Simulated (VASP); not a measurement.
OSZICAR of a VASP run on Ni:

**OSZICAR**
```
       N       E                     dE             d eps       ncg     rms          rms(c)
DAV:   1    -0.723710620671E+02   -0.72371E+02   -0.11542E-02  8096   0.147E+00    0.134E+00
DAV:   2    -0.731009061451E+02   -0.72984E+00   -0.15548E+00  7612   0.196E+01    0.157E+01
DAV:   3    -0.723588077831E+02    0.74210E+00   -0.14781E+00  7350   0.178E+01    0.162E+00
DAV:   4    -0.723643739260E+02   -0.55661E-02   -0.33069E-02  7536   0.273E+00    0.484E-01
DAV:   5    -0.723666811508E+02   -0.23072E-02   -0.99146E-03  6960   0.133E+00    0.684E-01
DAV:   6    -0.723656003931E+02    0.10808E-02   -0.43175E-03  6834   0.107E+00    0.202E-01
DAV:   7    -0.723656653771E+02   -0.64984E-04   -0.46820E-04  7140   0.243E-01    0.161E-01
DAV:   8    -0.723656738440E+02   -0.84669E-05   -0.28706E-04  6926   0.288E-01    0.132E-01
DAV:   9    -0.723656726723E+02    0.11717E-05   -0.12515E-04  7210   0.184E-01    0.900E-02
DAV:  10    -0.723656656980E+02    0.69743E-05   -0.83796E-05  7146   0.159E-01    0.468E-02
DAV:  11    -0.723656937753E+02   -0.28077E-04   -0.40809E-05  7526   0.968E-02    0.587E-02
DAV:  12    -0.723656947987E+02   -0.10235E-05   -0.23208E-05  7008   0.848E-02    0.119E-02
DAV:  13    -0.723657125316E+02   -0.17733E-04   -0.41819E-06  5162   0.244E-02    0.837E-03
DAV:  14    -0.723657229449E+02   -0.10413E-04   -0.11458E-06  4084   0.123E-02    0.569E-03
DAV:  15    -0.723657294000E+02   -0.64551E-05   -0.53182E-07  4072   0.752E-03    0.112E-03
DAV:  16    -0.723657292043E+02    0.19570E-06   -0.25949E-07  3978   0.305E-03
   1 F= -.72365729E+02 E0= -.72367520E+02  d E =0.537320E-02  mag=     9.5628
```

Q: Which electronic solver shows in the log?

A: It is blocked Davidson (ALGO = Normal, or the opening steps of other solvers). The INCAR had ALGO = Normal.

Q: How was spin treated?

A: Collinear spin (ISPIN = 2): the summary line carries one mag value, 9.56 μB in the cell.

Q: Can the final energy be trusted as converged?

A: Self-consistency was reached. It stopped with EDIFF = 1E-6, NELM = 100 (PBE GGA, plane waves, VASP's PBE PAW potentials (set 64)). This was a single-point run at fixed atomic positions, and forces of up to 0.16 eV/Å remain, so the energy is not that of a relaxed slab.

The cell is a thin slab with vacuum, built from Ni (fcc): (211) face.
